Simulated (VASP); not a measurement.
VASP runs on AlB2 (AlB2 type) share one base input (PBE GGA, plane waves, VASP's PBE PAW potentials (set 64)) and change the settings named in each case.

File POSCAR:
```
AlB2
1
    1.5050000000    -2.6067360000     0.0000000000
    1.5050000000     2.6067360000     0.0000000000
    0.0000000000     0.0000000000     3.2600000000
Al B
1 2
Direct
  0.0000000000   0.0000000000   0.0000000000
  0.3333330000   0.6666670000   0.5000000000
  0.6666670000   0.3333330000   0.5000000000
```

### INCAR
```
SYSTEM = AlB2
PREC = Accurate
ENCUT = 520
EDIFF = 1E-6
NELM = 100
ALGO = Normal
LREAL = .FALSE.
LASPH = .TRUE.
ISMEAR = 1
SIGMA = 0.1
GGA = PE
LWAVE = .FALSE.
LCHARG = .FALSE.
ISIF = 2
```

**KPOINTS**
```
Automatic mesh
0
Gamma
11 11 9
0 0 0
```

POTCAR, in this order: Al B (PBE.64 set). Program: vasp_std.

```csv
change,E(σ→0) (eV/atom),pressure (GPa)
base run,-5.7597,0.66
"ENCUT = 800, POTCAR Al B_h (PBE.64 set)",-5.7599,0.37
POTCAR Al_GW B (PBE.64 set),-5.7643,0.49
"ENCUT = 800, POTCAR Al_sv_GW B (PBE.64 set)",-5.7678,0.55
POTCAR Al B_s (PBE.64 set),-5.7565,…
ENCUT = 800,-5.7610,0.70
```

**Question.** What belongs in the gaps?

**Answer.** 
- POTCAR Al B_s (PBE.64 set), pressure (GPa): 0.83

Energies of different potentials or functionals have different zeros.

Left out are runs that ran out of time, are held back, or changed the cell or the kind of run, fixed moments of cells without a moment, rows past the twelfth, gaps on odd meshes, pressures of charged cells and columns that move by less than the noise.

The compound is AlB2 in the AlB2 type structure. The cell was not relaxed at this level. The electron count is odd and the run is not spin-polarised, which forces a metal.
